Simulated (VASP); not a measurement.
A VASP calculation is set up with these files.

### KPOINTS
```
Automatic mesh
0
Gamma
11 11 11
0 0 0
```

**INCAR**
```
SYSTEM = NbN
PREC = Accurate
ENCUT = 520
EDIFF = 1E-6
NELM = 100
ALGO = Normal
LREAL = .FALSE.
LASPH = .TRUE.
ISMEAR = 1
SIGMA = 0.1
LMAXMIX = 4
LWAVE = .FALSE.
LCHARG = .FALSE.
ISIF = 2
METAGGA = R2SCAN
LEPSILON = .TRUE.
```

**POSCAR**
```
NbN
1
    0.0000000000     2.2389000000     2.2389000000
    2.2389000000     0.0000000000     2.2389000000
    2.2389000000     2.2389000000     0.0000000000
Nb N
1 1
Direct
  0.0000000000   0.0000000000   0.0000000000
  0.5000000000   0.5000000000   0.5000000000
```

POTCAR, in this order: Nb_sv N (PBE.64 set). Program: vasp_std.

Output

**standard output**
```
...
 LDA part: xc-table for (None), standard interpolation
 POSCAR, INCAR and KPOINTS ok, starting setup
 WAVECAR not read
 entering main loop
       N       E                     dE             d eps       ncg     rms          rms(c)
DAV:   1     0.148228272264E+03    0.14823E+03   -0.10630E+04  1456   0.148E+03
DAV:   2    -0.365316964031E+02   -0.18476E+03   -0.17701E+03  1774   0.508E+02
DAV:   3    -0.464880597467E+02   -0.99564E+01   -0.97436E+01  2071   0.100E+02
DAV:   4    -0.471279166920E+02   -0.63986E+00   -0.63866E+00  2224   0.252E+01
DAV:   5    -0.471509432414E+02   -0.23027E-01   -0.23017E-01  2111   0.371E+00    0.132E+01
DAV:   6    -0.360667543803E+02    0.11084E+02   -0.12075E+01  2412   0.429E+01    0.298E+00
DAV:   7    -0.361917868127E+02   -0.12503E+00   -0.35144E-01  1812   0.690E+00    0.197E+00
DAV:   8    -0.362145844412E+02   -0.22798E-01   -0.13029E-01  1967   0.381E+00    0.805E-01
DAV:   9    -0.362083973529E+02    0.61871E-02   -0.73088E-02  1968   0.242E+00    0.559E-01
DAV:  10    -0.362071365432E+02    0.12608E-02   -0.18704E-02  1816   0.137E+00    0.177E-01
DAV:  11    -0.362069033244E+02    0.23322E-03   -0.15083E-03  1794   0.469E-01    0.658E-02
DAV:  12    -0.362068509443E+02    0.52380E-04   -0.20463E-04  2363   0.139E-01    0.230E-02
DAV:  13    -0.362068500683E+02    0.87597E-06   -0.99854E-06  1722   0.322E-02

 -----------------------------------------------------------------------------
|                                                                             |
|           W    W    AA    RRRRR   N    N  II  N    N   GGGG   !!!           |
|           W    W   A  A   R    R  NN   N  II  NN   N  G    G  !!!           |
|           W    W  A    A  R    R  N N  N  II  N N  N  G       !!!           |
|           W WW W  AAAAAA  RRRRR   N  N N  II  N  N N  G  GGG   !            |
|           WW  WW  A    A  R   R   N   NN  II  N   NN  G    G                |
|           W    W  A    A  R    R  N    N  II  N    N   GGGG   !!!           |
|                                                                             |
|     Your highest band is occupied at some k-points! Unless you are          |
|     performing a calculation for an insulator or semiconductor, without     |
|     unoccupied bands, you have included TOO FEW BANDS!! Please increase     |
|     the parameter NBANDS in file INCAR to ensure that the highest band      |
|     is unoccupied at all k-points. It is always recommended to include      |
|     a few unoccupied bands to accelerate the convergence of                 |
|     molecular-dynamics runs (even for insulators or semiconductors),        |
|     since the presence of unoccupied bands improves wavefunction            |
|     prediction and helps to suppress 'band-crossings'.                      |
|                                                                             |
 -----------------------------------------------------------------------------

   1 F= -.36206850E+02 E0= -.36206664E+02  d E =-.559457E-03

 -----------------------------------------------------------------------------
|                                                                             |
|     EEEEEEE  RRRRRR   RRRRRR   OOOOOOO  RRRRRR      ###     ###     ###     |
|     E        R     R  R     R  O     O  R     R     ###     ###     ###     |
|     E        R     R  R     R  O     O  R     R     ###     ###     ###     |
|     EEEEE    RRRRRR   RRRRRR   O     O  RRRRRR       #       #       #      |
|     E        R   R    R   R    O     O  R   R                               |
|     E        R    R   R    R   O     O  R    R      ###     ###     ###     |
|     EEEEEEE  R     R  R     R  OOOOOOO  R     R     ###     ###     ###     |
|                                                                             |
|     You have switched on METAGGA and linear-response routines. This         |
|     combination is currently not supported. If you have selected            |
|     LEPSILON=.TRUE., you can try using LCALCEPS=.TRUE. instead. In all      |
|     other cases, VASP will stop. SOOO sorry...                              |
|                                                                             |
|       ---->  I REFUSE TO CONTINUE WITH THIS SICK JOB ... BYE!!! <----       |
|                                                                             |
 -----------------------------------------------------------------------------
```

Q: Read the log: what went wrong, and how is it fixed?

A: The cause: LEPSILON was set with a meta-GGA. VASP stops with an error: You have switched on METAGGA and linear-response routines. This combination is currently not supported. If you have selected LEPSILON=.TRUE., you can try using LCALCEPS=.TRUE. instead. In all other cases, VASP will stop. SOOO sorry... ----> I REFUSE TO CONTINUE WITH THIS SICK JOB ... BYE!!! <---- To mend it, use a GGA with LEPSILON, or finite fields (LCALCEPS) with the meta-GGA. The plain static run on this cell (PBE GGA, plane waves, VASP's PBE PAW potentials (set 64)) converges, and its OSZICAR ends with
```
   1 F= -.20498813E+02 E0= -.20498696E+02  d E =-.351106E-03
```

The compound is NbN in the rock salt structure, the cubic δ form, which competes with hexagonal ones. The cell was not relaxed at this level. VASP warned that the highest band is occupied, so more bands are needed.
